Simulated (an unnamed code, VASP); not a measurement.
## GeSe2: VASP beside the unnamed code

Wanted: the spread between two codes on one cell, functional and k mesh. Of the first pair: The structure shown is the start of the unnamed-code relaxation below; VASP solves that cell, so the two are compared at the walk's first step.

Method: plane waves, with VASP 6.6.1 beside it; PBE, in the unnamed code.

## Step 1: The structure

The cell holds 3 atoms: 1 Ge and 2 Se. Cell: a = 3.600 Å, b = 3.600 Å, c = 30.460 Å, α = 90.0°, β = 90.0°, γ = 120.0°. Vacuum lies along c. The height across the vacuum is the one that the program set for its solve, not the one typed.

## Step 2: unnamed code: relaxation, PBE

The unnamed code runs on its PAW soft_1 files.

The two programs are compared at the cell with which this relaxation starts, whose forces are those of its first step.

Contents of input.yaml:

```yaml
crystal:
  lattice:
    - [3.6, 0.0, 0.0]
    - [-1.8, 3.11769, 0.0]
    - [0.0, 0.0, 20.0]
  atoms:
    - { symbol: Ge, position: [0.333333, 0.666667, 0.5] }
    - { symbol: Se, position: [0.666667, 0.333333, 0.58325] }
    - { symbol: Se, position: [0.666667, 0.333333, 0.41675] }
  periodic: [true, true, false]
kpoints:
  mp_grid: { grid: [15, 15, 1] }
hamiltonian:
  xc: pbe
  pseudopotentials: { kind: paw, paw: { folder: soft_1 } }
scf:
  occupations: { method: gaussian, width: 0.1 }
output:
  forces: true
  stress: true
  eigenvalues: true
  write_density: true
  write_potential: true
  elf: true
  volumetric_format: npy
relax:
  adjacent_minimum: "off"
  f_tol: 0.005
  max_steps: 80
  cell: { stress_2d_tol: 0.02 }
```

Launch:

```bash
$ dft run input.yaml --threads 4 --pin off --max-ram 16384MiB --backend cpu --events-out ev --progress --plain --runs-dir out
```

Numbers of over 12 decimals in the logs are rounded to 6 here.

The log of the run:

```text
Warning: crystal.periodic: the lattice vector that does not repeat stood 0.000° off the slab's normal, 20.000 Å along it as the deck builds it. The run solves the slab on a vector along the normal, 30.460 Å long, with every atom where it was (on the deck's vector they left 16.67 Å outside them, and the widest stretch free of ions among them is 1.67 Å). A fractional position that the run reports is one of the run's ce [...]
Warning: the atoms were moved onto the symmetric positions of the space group found under crystal.symmetry.tolerance 1.0e-5 (fractional; no operation is sought that the atoms, as they stand in a round, miss by more than twice it, and no atom is moved by as much as it), and the run uses the moved positions. Before a round's move an operation carried an atom to 4.80e-6 Å from where it should land, the largest such dist [...]
[...]
Crystal: 3 atoms, lattice volume = 328.023 Å³
Basis set: ecut = 420 eV, 6371 PW (Γ), exchange–correlation on 50×50×432 points (8 copies of the dense FFT grid, shifted against one another)
iter 1 solved again at ethr=2.19e-6 eV; its pass at ethr=3.10e-3 eV (dr2=1.01e-3 eV) is discarded
SCF iter   1: F=—  HF=-15232.681755 eV  |F-HF|=—  |Δ(HF+E_count)|=         —  Δρ=3.12e-4  dr2=1.07e-3  ethr=2.19e-6  ⟨swp⟩=3.0  Hψ=4724  notcnv=0
preconditioner: auto → LDOS  [insulator: Δε(μ)=0.163 eV  Ē_g=9.597 eV  σ=0.100 eV  W_gap=0.72  n_scr=18 (ndim 8)  ℏωp=8.2 eV  f_vac=0.765  D(μ)=0.97/eV (n_scr^D=6)  ε∞_Penn≈1.7  β→1.0]
SCF iter   2: F=—  HF=-15232.681758 eV  |F-HF|=—  |Δ(HF+E_count)|=   2.81e-6  Δρ=2.42e-4  dr2=9.58e-4  ethr=2.19e-6  ⟨swp⟩=3.2  Hψ=1550  notcnv=0
SCF iter   3: F=—  HF=-15232.681560 eV  |F-HF|=—  |Δ(HF+E_count)|=   1.97e-4  Δρ=4.17e-5  dr2=1.56e-5  ethr=2.08e-6  ⟨swp⟩=2.1  Hψ=947  notcnv=0
SCF iter   4: F=—  HF=-15232.681609 eV  |F-HF|=—  |Δ(HF+E_count)|=   4.91e-5  Δρ=1.21e-5  dr2=3.20e-7  ethr=3.39e-8  ⟨swp⟩=3.1  Hψ=1311  notcnv=0
iter 5 did not close the SCF: its close was put off until two iterations running show no level that it waits for move by more than its bar (scf_convergence_deferred on its scf_iter line)
SCF iter   5: F=-15232.681609 eV  HF=-15232.681609 eV  |F-HF|=1.68e-8  |Δ(HF+E_count)|=   1.42e-8  Δρ=4.93e-6  dr2=5.14e-8  ethr=6.52e-10  ⟨swp⟩=18.1  Hψ=7459  notcnv=0
SCF iter   6: F=-15232.681609 eV  HF=-15232.681609 eV  |F-HF|=6.72e-9  |Δ(HF+E_count)|=   4.49e-8  Δρ=1.15e-6  dr2=4.64e-9  ethr=1.12e-10  ⟨swp⟩=8.4  Hψ=5249  notcnv=0
SCF 4 converged in 6 iterations: F = -15232.681609 eV  dr2 = 4.64e-9
relax step   4: F+E_penalty+E_count = -15232.68160941 eV  Δ(F+E_penalty+E_count) = -4.148e-3 eV  max|allowed force component| = 3.048e-2 eV/Å  Δτ_max = 0.0020 Å  P = +0.212 N/m  Ω = 328.023 Å³  energy of the carried Pulay correction = +3.609e-4 eV  fix = [c, alpha, beta]  reactions: c +0.000 N/m  (6 SCF iters, dr2 threshold 3.00e-7 eV, accepted)
[...]
relax step   5: F+E_penalty+E_count = -15232.68192648 eV  Δ(F+E_penalty+E_count) = -3.171e-4 eV  max|allowed force component| = 2.265e-4 eV/Å  Δτ_max = 0.0019 Å  P = +0.020 N/m  Ω = 329.262 Å³  energy of the carried Pulay correction = +3.280e-4 eV  fix = [c, alpha, beta]  reactions: c +0.000 N/m  (4 SCF iters, dr2 threshold 6.35e-8 eV, accepted)
[...]
relax step   6: F+E_penalty+E_count = -15232.68160698 eV  Δ(F+E_penalty+E_count) = +3.195e-4 eV  max|allowed force component| = 1.596e-5 eV/Å  Δτ_max = 0.0000 Å  P = +0.019 N/m  Ω = 329.262 Å³  fix = [c, alpha, beta]  reactions: c +0.000 N/m  stress off target by 1.90e-2 N/m on what of the cell is left free  SCF on the basis re-selected at this cell (its energy is not comparable with the rows above)  (6 SCF iters)
basis re-selected at this cell: Δ(F+E_penalty+E_count) = +3.195e-4 eV, ΔP = -0.001 N/m vs the last step (what re-selecting the basis moved, of the pressure what is left beyond the Pulay correction that the steps carried, after the strain that the cell walked since its last selection, with what the two solves' SCF thresholds leave and, on support functions, any second-order correction that the steps lacked; it is no measure of the basis error at this ecutwfc). The dense FFT grid was sized anew with the basis: this SCF ran on 24×24×216 points, the steps before it on 25×25×216, so part of this shift can come from that change (see relax.cell in the input reference). [rest of the remark cut]
SCF converged after 6 iterations
Free energy (F): -15232.681607 eV
Harris-Foulkes:  -15232.681607 eV  (|F-HF|=2.24e-10)
Internal energy: -15232.676623 eV  (E = F + TS)
E sigma→0 (E₀):  -15232.679115 eV
Entropy (-TS):   -0.004984 eV (-1.661 meV/atom)
Fermi energy:    -5.561195 eV
--- Per-component energies (eV) ---
  E_band       = -1542.892112
  E_kinetic    = 311.526149
  E_local      = -111926.378375  (includes V_loc(G=0)·N_el)
  E_nonlocal   = -490.529923
  E_hartree    = 55737.207936
  E_xc         = -240.149657
  E_vxc        = -243.548678  (∫ρ·V_xc dr)
  E_paw        = -6273.761322  (= ΣΔE_a)
  E_vpaw       = -668.376572  (= ΣTr[D̂ρ^β])
  E_aug_tail   = -0.000722  (compensation charges beyond the density's cutoff)
  E_ewald      = 47649.409291
  E_smearing   = -0.004984  (= −TS)
  E_closure    = 0.000000  (closes the sum)
  Σ components = -15232.681607   (vs F -15232.681607, Δ=0.00e0)
--- Forces (eV/Å), atoms counted from 1 ---
  atom   1  Ge    -0.00000000    -0.00000000     0.00000000
  atom   2  Se    -0.00000000    -0.00000000    -0.00001596
  atom   3  Se    -0.00000000    -0.00000000     0.00001596
  max |Σ_I F_I| component: 8.21e-17 eV/Å
--- 2D stress c σ (N/m, compression-positive) ---
        0.019000      -0.000000       0.000000
        0.000000       0.019000       0.000000
        0.000000       0.000000       0.000000
  P = ½ c Tr σ = 0.0190 N/m
--- Band table (eV; the first three rows and the last of 27) ---
  k-point 0: bands = ["-53.0128", "-53.0128", "-53.0128", "-53.0128", "-52.9549", "-52.9549", "-52.9545", "-52.9545", "-52.9374", "-52.9358", "-30.4696", "-30.4696", "-30.4259", "-30.4259", "-30.4214", "-20.1045", "-18.6733", "-12.9238", "-7.8329", "-6.0109", "-6.0109", "-5.0073", "-5.0073", "-4.9209", "-1.6004 (-1.6004°)", "-1.6004 (-1.6004°)", "-1.4671", "-0.5601"]
  k-point 1: bands = ["-53.0128", "-53.0128", "-53.0128", "-53.0127", "-52.9550", "-52.9550", "-52.9546", "-52.9545", "-52.9374", "-52.9357", "-30.4698", "-30.4687", "-30.4266", "-30.4260", "-30.4209", "-20.0515", "-18.6309", "-12.9067", "-7.8006", "-6.6541", "-6.1275", "-5.3852", "-5.0661", "-4.4949", "-1.7907 (-1.7907°)", "-1.4833 (-1.4833°)", "-1.1867", "-0.4481"]
  k-point 2: bands = ["-53.0128", "-53.0128", "-53.0126", "-53.0126", "-52.9550", "-52.9550", "-52.9546", "-52.9546", "-52.9373", "-52.9356", "-30.4703", "-30.4663", "-30.4286", "-30.4264", "-30.4196", "-19.8949", "-18.5071", "-12.8699", "-7.7352", "-7.6796", "-6.4218", "-6.1862", "-5.2250", "-4.1726", "-2.1001", "-1.2141 (-1.2141°)", "-0.6995", "-0.2167"]
  k-point 26: bands = ["-53.0120", "-53.0119", "-53.0119", "-53.0118", "-52.9554", "-52.9553", "-52.9549", "-52.9549", "-52.9365", "-52.9348", "-30.4640", "-30.4577", "-30.4396", "-30.4336", "-30.4096", "-18.0094", "-17.2466", "-13.9238", "-10.4199", "-9.7516", "-9.1680", "-8.3334", "-5.8946", "-5.3361", "-3.4114", "-0.2875", "0.3995", "2.6896"]
  ° read free of the cell's end (the report's vacuum.weakly_bound_levels)
--- Relaxed structure (5 steps of the walk, 4 accepted, 1 SCFs on fresh bases) ---
  F+E_penalty+E_count = -15232.68160698 eV   max|allowed force component| = 1.596e-5 eV/Å   (the final SCF, on the basis selected at the relaxed cell)
  cell:  # Å, volume = 329.2617 Å³
    - [3.532973, 0.0, 0.0]
    - [-1.766487, 3.059645, 0.0]
    - [0.0, 0.0, 30.46]
  atoms:
    - { symbol: Ge, position: [0.333333, 0.666667, 0.328299] }
    - { symbol: Se, position: [0.666667, 0.333333, 0.383671] }
    - { symbol: Se, position: [0.666667, 0.333333, 0.272928] }
```

It took 49 s on 4 threads of Arm Neoverse V1, shared host; peak memory 0.75 GiB.

In the SCF lines HF is the Harris–Foulkes energy and dr2 the Hartree energy of the density residual, in eV; the loop may stop once dr2 is under the threshold and the program's other checks hold. Hψ counts applications of the Hamiltonian.

## Step 3: VASP: single point, PBE, start cell, pair 1

The same cell, functional, mesh and smearing now go to VASP, with its own data sets.

Lines of VASP's logs that name or quote its potential files are left out.

Contents of INCAR:

```
SYSTEM = GeSe2
PREC = Accurate
ENCUT = 410
EDIFF = 1E-06
NELM = 120
ISMEAR = 0
SIGMA = 0.1
LREAL = .FALSE.
ALGO = Normal
GGA = PE
NBANDS = 19
LORBIT = 11
LWAVE = .FALSE.
LCHARG = .FALSE.
ISIF = 2
LDIPOL = .TRUE.
IDIPOL = 3
DIPOL = 0.5 0.5 0.328
LVHAR = .TRUE.
LASPH = .TRUE.
GGA_COMPAT = .FALSE.
NELMDL = -8
KPAR = 2
```

Contents of POSCAR:

```
GeSe2
1.0
    3.5999990000      0.0000000000      0.0000000000
   -1.8000000000      3.1176910000      0.0000000000
    0.0000000000      0.0000000000     30.4600000000
Ge Se
1 2
Direct
    0.3333333190      0.6666664528      0.3282994091
    0.6666667984      0.3333332264      0.3829612607
    0.6666667984      0.3333332264      0.2736375575
```

Contents of KPOINTS:

```
Automatic mesh
0
Gamma
15 15 1
0 0 0
```

The projector-augmented-wave data sets are Ge_d and Se (PBE family, release 64).

Launch:

```bash
$ mpirun -np 2 vasp_std
```

The log of the run:

```text
[banner, memory and clock lines left out]
running    2 mpi-ranks, on    1 nodes
 distrk:  each k-point on    1 cores,    2 groups
 distr:  one band on    1 cores,    1 groups

 POSCAR found type information on POSCAR GeSe
 POSCAR found :  2 types and       3 ions
 LDA part: xc-table for (Slater+PW92), standard interpolation
 POSCAR, INCAR and KPOINTS ok, starting setup
 FFT: planning ... GRIDC
 FFT: planning ... GRID_SOFT
 FFT: planning ... GRID
 WAVECAR not read
 entering main loop
       N       E                     dE             d eps       ncg     rms          rms(c)
DAV:   1     0.163413540851E+03    0.16341E+03   -0.99361E+03  1210   0.102E+03
DAV:   2     0.990021907550E+01   -0.15351E+03   -0.14966E+03  1373   0.217E+02
DAV:   3    -0.105037598379E+02   -0.20404E+02   -0.20212E+02  1401   0.962E+01
DAV:   4    -0.111485158080E+02   -0.64476E+00   -0.64314E+00  1413   0.221E+01
DAV:   5    -0.111752491440E+02   -0.26733E-01   -0.26732E-01  1496   0.399E+00
DAV:   6    -0.111755068510E+02   -0.25771E-03   -0.25771E-03  1460   0.348E-01
DAV:   7    -0.111755235660E+02   -0.16715E-04   -0.16715E-04  1567   0.819E-02
DAV:   8    -0.111755238310E+02   -0.26497E-06   -0.26502E-06  1292   0.920E-03    0.418E+00
DAV:   9    -0.110278948368E+02    0.14763E+00   -0.35091E-01  1503   0.601E+00    0.261E+00
DAV:  10    -0.110116614889E+02    0.16233E-01   -0.11783E-01  1086   0.173E+00    0.341E-01
DAV:  11    -0.110115423800E+02    0.11911E-03   -0.92320E-03  1217   0.823E-01    0.185E-01
DAV:  12    -0.110116281587E+02   -0.85779E-04   -0.79098E-04  1205   0.178E-01    0.671E-02
DAV:  13    -0.110116860637E+02   -0.57905E-04   -0.22926E-04  1308   0.106E-01    0.259E-02
DAV:  14    -0.110117290024E+02   -0.42939E-04   -0.49038E-05  1082   0.516E-02    0.996E-03
DAV:  15    -0.110117396837E+02   -0.10681E-04   -0.32192E-06  1120   0.138E-02    0.773E-03
DAV:  16    -0.110117684596E+02   -0.28776E-04   -0.35193E-06   906   0.103E-02    0.189E-03
DAV:  17    -0.110117814529E+02   -0.12993E-04   -0.44548E-07  1089   0.457E-03    0.116E-03
DAV:  18    -0.110118062188E+02   -0.24766E-04   -0.24621E-06   852   0.564E-03    0.901E-04
DAV:  19    -0.110118095142E+02   -0.32953E-05   -0.14520E-07  1125   0.246E-03    0.696E-04
DAV:  20    -0.110118129353E+02   -0.34211E-05   -0.10992E-07   976   0.205E-03    0.294E-04
DAV:  21    -0.110118136956E+02   -0.76031E-06   -0.10342E-08   771   0.105E-03
   1 F= -.11011814E+02 E0= -.11007458E+02  d E =-.871153E-02
```

Hardware: 2 MPI ranks of Intel Xeon 6975P-C (Granite Rapids), shared host.

OUTCAR, selected parts (step 3):

```text
ion  position               nearest neighbor table
   1  0.333  0.667  0.328-   3 2.66   2 2.66   3 2.66   2 2.66   3 2.66   2 2.66
   2  0.667  0.333  0.383-   1 2.66   1 2.66   1 2.66
   3  0.667  0.333  0.274-   1 2.66   1 2.66   1 2.66

  LATTYP: Found a hexagonal cell.
 ALAT       =     3.5999990000
 C/A-ratio  =     8.4611134614

 Subroutine GETGRP returns: Found 12 space group operations
 (whereof  6 operations were pure point group operations)

The static configuration has the point symmetry C_3v.
 The point group associated with its full space group is D_3h.

 Found     27 irreducible k-points:

   k-points           NKPTS =     27   k-points in BZ     NKDIM =     27   number of bands    NBANDS=     19

   dimension x,y,z NGX =    24 NGY =   24 NGZ =  210
   dimension x,y,z NGXF=    48 NGYF=   48 NGZF=  420

   ENCUT  =  410.0 eV  30.13 Ry    5.49 a.u.   5.94  5.94 50.29*2*pi/ulx,y,z

   NELECT =      26.0000    total number of electrons

 k-points in reciprocal lattice and weights: Automatic mesh
   0.00000000  0.00000000  0.00000000       0.004
   0.06666667  0.00000000  0.00000000       0.027
   0.13333333  0.00000000  0.00000000       0.027
   0.20000000 -0.00000000  0.00000000       0.027
   0.26666667  0.00000000  0.00000000       0.027
   0.33333333 -0.00000000  0.00000000       0.027
   0.40000000 -0.00000000  0.00000000       0.027
   0.46666667 -0.00000000  0.00000000       0.027
   0.06666667  0.06666667  0.00000000       0.027
[...]
0.33333333  0.26666667  0.00000000       0.053
   0.33333333  0.33333333  0.00000000       0.009

 dipolmoment           0.000000      0.000000      0.000004 electrons x Angstroem

 average (electrostatic) potential at core
       1 -83.3376       2 -61.8184       3 -61.8184

 E-fermi :  -3.7251

 k-point     1 :       0.0000    0.0000    0.0000
  band No.  band energies     occupation
    ...
      7     -16.6253      2.00000
      8     -10.8889      2.00000
      9      -5.7080      2.00000
     10      -4.3646      2.00000
     11      -4.3646      2.00000
     12      -3.2997      0.00000
     13      -3.2959      0.00000
     14      -3.2959      0.00000
     15       0.0199      0.00000
     16       0.0199      0.00000
    ...

 k-point     2 :       0.0667    0.0000    0.0000
  band No.  band energies     occupation
    ...
      7     -16.5868      2.00000
      8     -10.8805      2.00000
      9      -5.6832      2.00000
     10      -4.9793      2.00000
     11      -4.4732      2.00000
     12      -3.6463      0.26517
     13      -3.3491      0.00000
     14      -2.8637      0.00000
     15      -0.1376      0.00000
     16       0.1372      0.00000
    ...

 k-point     3 :       0.1333    0.0000    0.0000
  band No.  band energies     occupation
    ...
      8     -10.8709      2.00000
      9      -5.9382      2.00000
     10      -5.6525      2.00000
     11      -4.7483      2.00000
     12      -4.3705      2.00000
     13      -3.4931      0.00103
     14      -2.5115      0.00000
     15      -0.3736      0.00000
     16       0.4150      0.00000
     17       0.9452      0.00000
    ...

  Total       -1.0228939     -1.0228941      0.3503824      0.0000002      0.0000000      0.0000000
  in kB       -4.7937547     -4.7937559      1.6420541      0.0000008      0.0000000      0.0000000
  external PRESSURE =      -2.6484855 kB  Pullay stress =       0.0000000 kB

  energy-cutoff  :      410.00
  volume of cell :      341.87
      direct lattice vectors                 reciprocal lattice vectors
     3.599999000  0.000000000  0.000000000     0.277777855  0.160375143  0.000000000
    -1.800000000  3.117691000  0.000000000     0.000000000  0.320750196  0.000000000
     0.000000000  0.000000000 30.460000000     0.000000000  0.000000000  0.032829941

 POSITION                                       TOTAL-FORCE (eV/Angst)
 -----------------------------------------------------------------------------------
      0.00000      2.07846     10.00000        -0.000000     -0.000000      0.000000
      1.80000      1.03923     11.66500         0.000000      0.000000      0.125185
      1.80000      1.03923      8.33500         0.000000      0.000000     -0.125185
 -----------------------------------------------------------------------------------
    total drift:                               -0.000616      0.000584      0.000441

  FREE ENERGIE OF THE ION-ELECTRON SYSTEM (eV)
  ---------------------------------------------------
  free  energy   TOTEN  =       -11.0118136956 eV

  energy  without entropy=      -11.0031021652  energy(sigma->0) =      -11.00745793

 vacuum level on the upper side and lower side of the slab         1.942         1.942

 total charge
# of ion       s       p       d       tot
------------------------------------------
    1        1.146   0.908  10.071  12.124
    2        1.496   2.224   0.030   3.749
    3        1.496   2.224   0.030   3.749
--------------------------------------------------
tot          4.137   5.355  10.131  19.623

[... 3 further parts left out ...]
```

The run ends at a pressure of -0.26 GPa, with forces up to 0.13 eV/Å.

## Step 4: Side by side

Known differences besides the potentials themselves: the unnamed code cuts the interaction across the vacuum, VASP repeats the sheet with a dipole correction (LDIPOL); the data sets hold 46 valence electrons in the unnamed code (on its PAW soft_1 files) and 26 in VASP; the unnamed code takes its cutoff from its data sets, VASP runs at 410 eV. Total energies have different zeros and are not compared.

Forces (eV/Å; atoms numbered as in POSCAR):

```csv
atom,"unnamed code x, y, z","VASP x, y, z"
Ge1,"0.000, 0.000, 0.000","0.000, 0.000, 0.000"
Se2,"0.000, 0.000, 0.110","0.000, 0.000, 0.125"
Se3,"0.000, 0.000, -0.110","0.000, 0.000, -0.125"
```

The forces differ by 7.0 meV/Å r.m.s., which is 11.9 % of the r.m.s. force of 0.059 eV/Å (both taken over all components). Where the cell holds vacuum, a pressure given here is an average over it and none of the material.

## Step 5: unnamed code: relaxation, PBE

This run makes the geometry at which the two programs are then compared.

The structure compared here is the end of the unnamed-code relaxation.

This is the run of step 2 again, met here at its other cell.

(Continued in part 2 of 2.)

[Lines on the potential files, build, host, timing and source positions are cut from VASP's logs without a mark.]

[Logs are printed without paths, hosts, clocks, repeated set-up lines and the standing remarks that a program may print on its own settings, such as how far it seeks lower states.]

[Hosts, paths, dates, database ids (printed as entryN), source tags and the programs' standing remarks are cut or masked in the printed files.]

[VASP runs that did not converge can be left out without a line of their own.]
